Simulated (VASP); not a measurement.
# Li2Pd (P-3m1) in VASP: a series of runs

Li2Pd is run at these levels: PBEsol; tasks: single point.

All numbers are computed with VASP 6.6.1; they aren't measurements. Logs are shortened: lines on timing, memory, paths and dates and some standing lists are left out, and cuts for length are marked.

## (1) The cell of the first run

It takes space group P-3m1 (No. 164, trigonal). Conventional cell: a = 2.791 Å, b = 2.791 Å, c = 6.661 Å, α = 90.00°, β = 90.00°, γ = 120.00°. Pd (site symmetry -3m) has 6 Li at 2.56 Å and 6 Pd at 2.79 Å within 3.4 Å. Li (site symmetry 3m) has 3 Pd at 2.56 Å and 9 Li at 2.79 to 3.13 Å within 3.4 Å.

## (2) Single point, PBEsol

The input, INCAR:

```
SYSTEM = Li2Pd
PREC = Accurate
ENCUT = 520
EDIFF = 1E-6
ISMEAR = -1
SIGMA = 0.1
LREAL = .FALSE.
LASPH = .TRUE.
NELM = 100
ALGO = Normal
ISIF = 2
LWAVE = .FALSE.
LCHARG = .FALSE.
GGA = PS
NBANDS = 15
```

The input, KPOINTS:

```
regular mesh
0
G
  8 8 3
  0 0 0
```

The input, POSCAR:

```
Li2Pd
1.0
    2.7909828367      0.0000000000      0.0000000000
   -1.3954914183      2.4170620381      0.0000000000
    0.0000000000      0.0000000000      6.6605529368
Pd Li
1 2
Direct
    0.0000000000      0.0000000000      0.0000000000
    0.3333333333      0.6666666667      0.2989986857
    0.6666666667      0.3333333333      0.7010013143
```

Potentials or basis: VASP PAW PBE potentials, release 64 (Pd, Li_sv).

Command:

```console
> cat potpaw_PBE.64/Pd/POTCAR potpaw_PBE.64/Li_sv/POTCAR > POTCAR
> mpirun -np 1 vasp_std > vasp.out
```

OUTCAR:

```text
SYSTEM = Li2Pd
   PREC = Accurate
   ENCUT = 520
   EDIFF = 1E-6
   ISMEAR = -1
   LREAL = .FALSE.
   LASPH = .TRUE.
   NELM = 100
   ISIF = 2
   GGA = PS

 ion  position               nearest neighbor table
   1  0.000  0.000  0.000-   2 2.56   3 2.56   2 2.56   3 2.56   3 2.56   2 2.56
   2  0.333  0.667  0.299-   1 2.56   1 2.56   1 2.56
   3  0.667  0.333  0.701-   1 2.56   1 2.56   1 2.56

  LATTYP: Found a hexagonal cell.
 ALAT       =     2.7909828367
 C/A-ratio  =     2.3864542803

  Lattice vectors:

 A1 = (   2.7909828367,   0.0000000000,   0.0000000000)
 A2 = (  -1.3954914183,   2.4170620381,   0.0000000000)
 A3 = (   0.0000000000,   0.0000000000,   6.6605529368)

Analysis of symmetry for initial positions (statically):
=====================================================================
 Subroutine PRICEL returns:
 Original cell was already a primitive cell.

 Routine SETGRP: Setting up the symmetry group for a
 hexagonal supercell.

 Subroutine GETGRP returns: Found 12 space group operations
 (whereof 12 operations were pure point group operations)
 out of a pool of 24 trial point group operations.

The static configuration has the point symmetry D_3d.

Analysis of symmetry for dynamics (positions and initial velocities):
=====================================================================
 Subroutine PRICEL returns:
 Original cell was already a primitive cell.

 Routine SETGRP: Setting up the symmetry group for a
 hexagonal supercell.

 Subroutine GETGRP returns: Found 12 space group operations
 (whereof 12 operations were pure point group operations)
 out of a pool of 24 trial point group operations.

The dynamic configuration has the point symmetry D_3d.

 Subroutine INISYM returns: Found 12 space group operations
 (whereof 12 operations are pure point group operations),
 and found     1 'primitive' translations

----------------------------------------------------------------------------------------

                                     Primitive cell

  volume of cell :      44.9319

  direct lattice vectors                    reciprocal lattice vectors
     2.790982837  0.000000000  0.000000000     0.358296721  0.206862709  0.000000000
    -1.395491418  2.417062038  0.000000000     0.000000000  0.413725417  0.000000000
     0.000000000  0.000000000  6.660552937     0.000000000  0.000000000  0.150137685

  length of vectors
     2.790982837  2.790982837  6.660552937     0.413725417  0.413725417  0.150137685

  position of ions in fractional coordinates (direct lattice)
     0.000000000  0.000000000  0.000000000
     0.333333333  0.666666667  0.298998686
     0.666666667  0.333333333  0.701001314

  ion indices of the primitive-cell ions
   primitive index   ion index
                 1           1
                 2           2
                 3           3

----------------------------------------------------------------------------------------

 KPOINTS: regular mesh

Automatic generation of k-mesh.
 Grid dimensions read from file:
 generate k-points for:    8    8    3

 Generating k-lattice:

  Cartesian coordinates                     Fractional coordinates (reciprocal lattice)
     0.044787090  0.025857839  0.000000000     0.125000000  0.000000000  0.000000000
     0.000000000  0.051715677  0.000000000     0.000000000  0.125000000  0.000000000
     0.000000000  0.000000000  0.050045895     0.000000000  0.000000000  0.333333333

  Length of vectors
     0.051715677  0.051715677  0.050045895

  Shift w.r.t. Gamma in fractional coordinates (k-lattice)
     0.000000000  0.000000000  0.000000000

 Subroutine IBZKPT returns following result:
 ===========================================

 Found     25 irreducible k-points:

 Following reciprocal coordinates:
            Coordinates               Weight
  0.000000  0.000000  0.000000      1.000000
  0.125000 -0.000000  0.000000      6.000000
  0.250000 -0.000000  0.000000      6.000000
  0.375000  0.000000  0.000000      6.000000
  0.500000 -0.000000  0.000000      3.000000
  0.125000  0.125000  0.000000      6.000000
[... 16 lines left out ...]
 -0.125000  0.500000  0.333333     12.000000
  0.250000  0.250000  0.333333     12.000000
   k-points           NKPTS =     25   k-points in BZ     NKDIM =     25   number of bands    NBANDS=     15
   number of dos      NEDOS =    301   number of ions     NIONS =      3
   total plane-waves  NPLWV =  28800
   dimension x,y,z NGX =    24 NGY =   24 NGZ =   50
   dimension x,y,z NGXF=    48 NGYF=   48 NGZF=  100
   ions per type =               1   2
   NGX,Y,Z   is equivalent  to a cutoff of  14.30, 14.30, 12.48 a.u.
   NGXF,Y,Z  is equivalent  to a cutoff of  28.59, 28.59, 24.96 a.u.
 SYSTEM =  Li2Pd
   PREC   = accura    normal or accurate (medium, high low for compatibility)
   ISTART =      0    job   : 0-new  1-cont  2-samecut
   ICHARG =      2    charge: 1-file 2-atom 10-const
   ISPIN  =      1    spin polarized calculation?
   LNONCOLLINEAR =      F non collinear calculations
   LSORBIT =      F    spin-orbit coupling
   LASPH  =      T    aspherical Exc in radial PAW
   ENCUT  =  520.0 eV  38.22 Ry    6.18 a.u.   5.19  5.19 12.38*2*pi/ulx,y,z
   NELM   =    100;   NELMIN=  2; NELMDL= -5     # of ELM steps
   EDIFF  = 0.1E-05   stopping-criterion for ELM
   LREAL  =      F    real-space projection
   EDIFFG = 0.1E-04   stopping-criterion for IOM
   NSW    =      0    number of steps for IOM
   IBRION =     -1    ionic relax: 0-MD 1-quasi-New 2-CG
   NFREE  =      0    steps in history (QN), initial steepest desc. (CG)
   ISIF   =      2    stress and relaxation
   ISYM   =      2    0-nonsym 1-usesym 2-fastsym
   POTIM  = 0.5000    time-step for ionic-motion
   TEBEG  =    0.0;   TEEND  =   0.0 temperature during run
   PSTRESS=    0.0 pullay stress
   NELECT =      16.0000    total number of electrons
   NUPDOWN=      -1.0000    fix difference up-down
   EMIN   =  10.00;   EMAX   =-10.00  energy-range for DOS
   EFERMI =   0.00;   METHOD = LEGACY
   ISMEAR =    -1;   SIGMA  =   0.10  broadening in eV -4-tet -1-fermi 0-gaus
   EFERMI_NEDOS =   21; number of points for ismear=-14 and -15
   IALGO  =     38    algorithm
   IMIX   =      4    mixing-type and parameters
     AMIX     =   0.40;   BMIX     =  1.00
     AMIX_MAG =   1.60;   BMIX_MAG =  1.00
  volume/ion in A,a.u.               =      14.98       101.07
  Fermi-wavevector in a.u.,A,eV,Ry     =   1.160370  2.192781 18.319674  1.346458
  Thomas-Fermi vector in A             =   2.296953
   LORBIT       =      0    0 simple, 1 ext, 2 COOP (PROOUT), +10 PAW based schemes
   GGA     = PS    functional components
   LHFCALC =     F    Hartree Fock is set to
   AEXX    =    0.0000 exact exchange contribution
   IVDW    =     0    specifies the selected vdW correction
   LEPSILON=     F    determine dielectric tensor
   LRPA    =     F    only Hartree local field effects (RPA)
 non-spin polarized calculation
  energy-cutoff  :      520.00
  volume of cell :       44.93
 maximum number of plane-waves:      1237
 NGX is ok and might be reduce to    24
   NGX = 11   NGY = 11   NGZ = 25

 number of electron      15.9999993 magnetization

 Free energy of the ion-electron system (eV)
  ---------------------------------------------------
  ext. energy  EPLUGINS =         0.00000000
  ---------------------------------------------------
  free energy    TOTEN  =       -10.70599933 eV

  energy without entropy =      -10.66860180  energy(sigma->0) =      -10.68730057

 E-fermi :   4.1279     XC(G=0):  -9.5672

 val. band max:        4.1195635891   @ k =   0.3750   0.0000   0.3333
 cond. band min:       4.2430469930   @ k =   0.0000   0.3750   0.3333
 fundamental gap:      0.1234834039
 Fermi energy:         4.1279001695

 k-point     1 :       0.0000    0.0000    0.0000
  band No.  band energies     occupation
      1     -41.1654      2.00000
      2     -41.1566      2.00000
      3      -1.6123      2.00000
      4       0.3117      2.00000
      5       1.6237      2.00000
      6       1.6237      2.00000
      7       2.5431      2.00000
      8       2.9837      1.99998
      9       2.9837      1.99998
     10       3.0468      1.99996
     11      10.9429      0.00000
     12      14.9148      0.00000
     13      20.2090      0.00000
     14      20.2094      0.00000
     15      20.2937      0.00000

 k-point     2 :       0.1250   -0.0000    0.0000
  band No.  band energies     occupation
      1     -41.1596      2.00000
      2     -41.1514      2.00000
      3      -1.1477      2.00000
      4       0.4891      2.00000
      5       1.4322      2.00000
      6       1.9261      2.00000
      7       1.9604      2.00000
      8       2.8386      1.99999
      9       2.9067      1.99999
     10       4.0860      1.20632
     11      11.3776      0.00000
     12      14.8040      0.00000
     13      17.4868      0.00000
     14      18.4261      0.00000
     15      19.4567      0.00000

 k-point     3 :       0.2500   -0.0000    0.0000
  band No.  band energies     occupation
      1     -41.1458      2.00000
      2     -41.1395      2.00000
      3      -0.2199      2.00000
      4       0.8065      2.00000
      5       1.1043      2.00000
      6       1.5616      2.00000
      7       2.6915      2.00000
      8       2.7593      2.00000
      9       3.7491      1.95574
     10       5.0707      0.00016
     11      12.2222      0.00000
     12      13.6413      0.00000
     13      14.7453      0.00000
     14      16.5484      0.00000
     15      17.0162      0.00000
[... 343 lines left out ...]
 k-point    23 :      -0.1250    0.5000    0.3333
  band No.  band energies     occupation
      1     -41.1259      2.00000
      2     -41.1231      2.00000
      3      -0.0058      2.00000
      4       0.4547      2.00000
      5       1.7292      2.00000
      6       2.1791      2.00000
      7       2.8338      2.00000
      8       4.6658      0.00918
      9       6.0102      0.00000
     10       7.7429      0.00000
     11       9.2005      0.00000
     12      10.7829      0.00000
     13      12.2547      0.00000
     14      14.0174      0.00000
     15      14.6986      0.00000

 k-point    24 :       0.2500    0.2500    0.3333
  band No.  band energies     occupation
      1     -41.1257      2.00000
      2     -41.1232      2.00000
      3       0.6768      2.00000
      4       0.7796      2.00000
      5       1.5943      2.00000
      6       1.6739      2.00000
      7       1.8945      2.00000
      8       4.8365      0.00167
      9       5.8474      0.00000
     10       8.7928      0.00000
     11       9.6864      0.00000
     12      10.2361      0.00000
     13      12.0551      0.00000
     14      13.4905      0.00000
     15      14.4100      0.00000

 [... further k-points ...]

------------------------ aborting loop because EDIFF is reached ----------------------------------------

  FORCE on cell =-STRESS in cart. coord.  units (eV):
  Direction    XX          YY          ZZ          XY          YZ          ZX
  --------------------------------------------------------------------------------------
  -------------------------------------------------------------------------------------
  Total        0.1539884      0.1539884      0.1359209      0.0000000      0.0000000      0.0000000
  in kB        5.4908991      5.4908991      4.8466495      0.0000000      0.0000000      0.0000000
  external PRESSURE =       5.2761492 kB  Pullay stress =       0.0000000 kB

 VOLUME and BASIS-vectors are now :
 -----------------------------------------------------------------------------
  energy-cutoff  :      520.00
  volume of cell :       44.93
      direct lattice vectors                 reciprocal lattice vectors
     2.790982837  0.000000000  0.000000000     0.358296721  0.206862709  0.000000000
    -1.395491418  2.417062038  0.000000000     0.000000000  0.413725417  0.000000000
     0.000000000  0.000000000  6.660552937     0.000000000  0.000000000  0.150137685

 POSITION                                       TOTAL-FORCE (eV/Angst)
 -----------------------------------------------------------------------------------
      0.00000      0.00000      0.00000        -0.000000     -0.000000      0.000000
     -0.00000      1.61137      1.99150        -0.000000      0.000000      0.037163
      1.39549      0.80569      4.66906         0.000000      0.000000     -0.037163
 -----------------------------------------------------------------------------------
    total drift:                                0.000000      0.000000     -0.000000

  FREE ENERGIE OF THE ION-ELECTRON SYSTEM (eV)
  ---------------------------------------------------
  free  energy   TOTEN  =       -10.7059993329 eV

  energy  without entropy=      -10.6686017977  energy(sigma->0) =      -10.68730057
```

Wall time 34 s (1 thread of Intel Xeon 8259CL, shared host); peak memory 0.18 GiB.

Results:

```
Free energy            : -10.7060 eV
Largest force          : 0.037 eV/Å
Band gap on the k mesh : zero (bands 8 and 9 overlap by 3.90 eV)
```

Forces in eV/Å, atoms in the order of the input:
```
Pd   0.000  0.000  0.000
Li   0.000  0.000  0.037
Li   0.000  0.000 -0.037
```

Caveat: the cutoff is under 1.25 times the usual one of these potentials, so pressure, stress and relaxed cells hold a basis-set (Pulay) error; the PAW data sets were made with another functional, which shifts forces and pressure a little.

## (3) Single point, PBEsol

This run uses another cell than the first one, of 15.13 Å³/atom.

The input, INCAR:

```
SYSTEM = Li2Pd
ALGO = Normal ; EDIFF = 1E-7
ENCUT = 520 ; GGA = PS
ISIF = 2 ; ISMEAR = -1
LASPH = .True. ; LCHARG = .False.
LREAL = .False. ; LWAVE = .False.
NBANDS = 15 ; NELM = 100
PREC = Accurate ; SIGMA = 0.1
```

The input, KPOINTS:

```
k-points
0
Gamma
  8 8 3
  0 0 0
```

The input, POSCAR:

```
Li2Pd
1.0
    2.8003486211      0.0000000000      0.0000000000
   -1.4001743105      2.4251730453      0.0000000000
    0.0000000000      0.0000000000      6.6829039531
Pd Li
1 2
Direct
    0.0000000000      0.0000000000      0.0000000000
    0.3333333333      0.6666666667      0.2989986857
    0.6666666667      0.3333333333      0.7010013143
```

Potentials or basis: VASP PAW PBE potentials, release 64 (Pd, Li_sv).

Command:

```console
> cat potpaw_PBE.64/Pd/POTCAR potpaw_PBE.64/Li_sv/POTCAR > POTCAR
> mpirun -np 1 vasp_std > vasp.out
```

Run time: 40 s. Hardware: 1 thread of Intel Xeon 8259CL, shared host; peak memory 0.18 GiB.

Results (log left out):

```
Free energy            : -10.7072 eV
Largest force          : 0.008 eV/Å
Band gap on the k mesh : zero (bands 8 and 9 overlap by 3.87 eV)
```

Forces in eV/Å, atoms in the order of the input:
```
Pd   0.000  0.000  0.000
Li   0.000  0.000  0.008
Li   0.000  0.000 -0.008
```

Levels at points of the mesh, in eV from the Fermi level:
| k point | band 5 | band 6 | band 7 | band 8 | band 9 | band 10 | band 11 | band 12 | band 13 | band 14 |
| --- | --- | --- | --- | --- | --- | --- | --- | --- | --- | --- |
| (0.00, 0.00, 0.00) | -2.47 | -2.47 | -1.57 | -1.13 | -1.13 | -1.07 | 6.78 | 10.70 | 15.99 | 15.99 |
| (0.50, 0.00, 0.00) | -2.43 | -1.63 | -0.03 | 0.57 | 1.82 | 2.46 | 4.74 | 6.21 | 7.96 | 10.59 |

Caveat: the cutoff is under 1.25 times the usual one of these potentials, so pressure, stress and relaxed cells hold a basis-set (Pulay) error; the PAW data sets were made with another functional, which shifts forces and pressure a little.
